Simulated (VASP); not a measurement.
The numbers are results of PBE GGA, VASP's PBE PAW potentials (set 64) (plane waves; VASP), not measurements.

A VASP calculation is set up with these files.

### POSCAR
```
Ge
1
   -0.0000000000     2.5708793221     2.5708793221
    2.5708793221     0.0000000000     2.5708793221
    2.5708793221     2.5708793221     0.0000000000
Ge
2
Direct
  1.0000000000   0.0000000000   0.0000000000
  0.2500000000   0.2500000000   0.2500000000
```

INCAR:
```
ENCUT = 500   # plane-wave cut-off (eV)
NSW = 40   # most ionic steps
PSTRESS = 450
NELM = 100
GGA = PE   # PBE
SYSTEM = Ge
IBRION = 2   # conjugate gradients
LWAVE = F
ISIF = 3
ISMEAR = 0
LCHARG = F
EDIFFG = -0.02
PREC = Accurate
LMAXMIX = 4   # l cut-off of mixed one-centre charges
LASPH = T   # aspherical one-centre terms
SIGMA = 0.05
EDIFF = 1E-6   # SCF stop (eV)
ALGO = Normal   # blocked Davidson
LREAL = F   # projection in real space or not
```

**KPOINTS**
```
Automatic mesh
0
Gamma
9 9 9
0 0 0
```

POTCAR, in this order: Ge_d (PBE.64 set). Program: vasp_std.

Output

**OSZICAR**
```
       N       E                     dE             d eps       ncg     rms          rms(c)
DAV:   1     0.150614821577E+03    0.15061E+03   -0.14882E+04  1350   0.450E+03
DAV:   2     0.973116320602E+01   -0.14088E+03   -0.13791E+03  1260   0.503E+02
DAV:   3    -0.736079905992E+01   -0.17092E+02   -0.16858E+02  1382   0.136E+02
DAV:   4    -0.783348997359E+01   -0.47269E+00   -0.47166E+00  1482   0.259E+01
DAV:   5    -0.784000393628E+01   -0.65140E-02   -0.65135E-02  1408   0.305E+00    0.472E+00
DAV:   6    -0.770399419412E+01    0.13601E+00   -0.51369E-02  1544   0.127E+00    0.281E+00
DAV:   7    -0.762413361922E+01    0.79861E-01   -0.11163E-01  1552   0.255E+00    0.188E-01
DAV:   8    -0.762548634186E+01   -0.13527E-02   -0.64585E-03  1358   0.688E-01    0.780E-02
DAV:   9    -0.762584134312E+01   -0.35500E-03   -0.43108E-04  1374   0.128E-01    0.269E-02
DAV:  10    -0.762583864725E+01    0.26959E-05   -0.10209E-05  1550   0.620E-02    0.985E-03
DAV:  11    -0.762583937741E+01   -0.73016E-06   -0.30518E-06  1056   0.129E-02
   1 F= 0.19191841E+01 E0= 0.19193066E+01  d E =0.191918E+01
       N       E                     dE             d eps       ncg     rms          rms(c)
DAV:   1    -0.757810105679E+01    0.47738E-01   -0.15465E-01  1656   0.916E+00    0.656E-01
DAV:   2    -0.756930552876E+01    0.87955E-02   -0.11701E-02  1620   0.266E+00    0.321E-01
DAV:   3    -0.756654511275E+01    0.27604E-02   -0.42151E-03  1664   0.138E+00    0.847E-02
DAV:   4    -0.756636339100E+01    0.18172E-03   -0.57233E-04  1612   0.536E-01    0.174E-02
DAV:   5    -0.756635451391E+01    0.88771E-05   -0.54449E-05  1412   0.171E-01    0.146E-02
DAV:   6    -0.756635549386E+01   -0.97995E-06   -0.39628E-06  1300   0.432E-02
   2 F= 0.19198517E+01 E0= 0.19199913E+01  d E =0.667567E-03
       N       E                     dE             d eps       ncg     rms          rms(c)
DAV:   1    -0.762138737109E+01   -0.55033E-01   -0.99719E-02  1656   0.747E+00    0.520E-01
DAV:   2    -0.761584011734E+01    0.55473E-02   -0.73320E-03  1618   0.208E+00    0.256E-01
DAV:   3    -0.761406358737E+01    0.17765E-02   -0.27615E-03  1654   0.111E+00    0.662E-02
DAV:   4    -0.761392727944E+01    0.13631E-03   -0.38193E-04  1616   0.442E-01    0.133E-02
DAV:   5    -0.761392422468E+01    0.30548E-05   -0.39292E-05  1416   0.146E-01    0.119E-02
DAV:   6    -0.761392285940E+01    0.13653E-05   -0.28079E-06  1094   0.374E-02    0.526E-04
DAV:   7    -0.761392279082E+01    0.68580E-07   -0.27337E-07   704   0.631E-03
   3 F= 0.19191657E+01 E0= 0.19192921E+01  d E =-.183921E-04
```

### OUTCAR
```
------------------------ aborting loop because EDIFF is reached ----------------------------------------
  FORCE on cell =-STRESS in cart. coord.  units (eV):
  Direction    XX          YY          ZZ          XY          YZ          ZX
  --------------------------------------------------------------------------------------
  Total        9.5587733      9.5587733      9.5587733      0.0000000      0.0000000      0.0000000
  in kB      451.2124251    451.2124251    451.2124251      0.0000000      0.0000000      0.0000000
  external PRESSURE =       1.2124251 kB  Pullay stress =     450.0000000 kB
  volume of cell :       33.94
      direct lattice vectors                 reciprocal lattice vectors
     0.000000000  2.569807343  2.569807343    -0.194567115  0.194567115  0.194567115
     2.569807343 -0.000000000  2.569807343     0.194567115 -0.194567115  0.194567115
     2.569807343  2.569807343  0.000000000     0.194567115  0.194567115 -0.194567115
 POSITION                                       TOTAL-FORCE (eV/Angst)
 -----------------------------------------------------------------------------------
      0.00000      0.00000      0.00000        -0.000000     -0.000000     -0.000000
      1.28490      1.28490      1.28490         0.000000      0.000000      0.000000
 -----------------------------------------------------------------------------------
    total drift:                                0.000000      0.000000     -0.000000
  FREE ENERGIE OF THE ION-ELECTRON SYSTEM (eV)
  ---------------------------------------------------
  free  energy   TOTEN  =        -7.6139227908 eV

  energy  without entropy=       -7.6136700638  energy(sigma->0) =       -7.61379643
  enthalpy is  TOTEN    =         1.9191657012 eV   P V=        9.5330884920

 reached required accuracy - stopping structural energy minimisation
```
(Selected blocks of OUTCAR.)

File CONTCAR:
```
Ge
   1.00000000000000
     0.0000000000000000    2.5698073433280655    2.5698073433280655
     2.5698073433280655   -0.0000000000000000    2.5698073433280655
     2.5698073433280655    2.5698073433280655    0.0000000000000000
  Ge
     2
Direct
     0.0000000000000000    0.0000000000000000    0.0000000000000000
     0.2500000000000000    0.2500000000000000    0.2500000000000000
```

The compound is Ge in the diamond structure. This run relaxes it under an external pressure of 45 GPa. Real germanium turns into denser, metallic phases well below that pressure, so the compressed diamond cell is hypothetical. Symmetry was kept, so distortions that lower it aren't found.
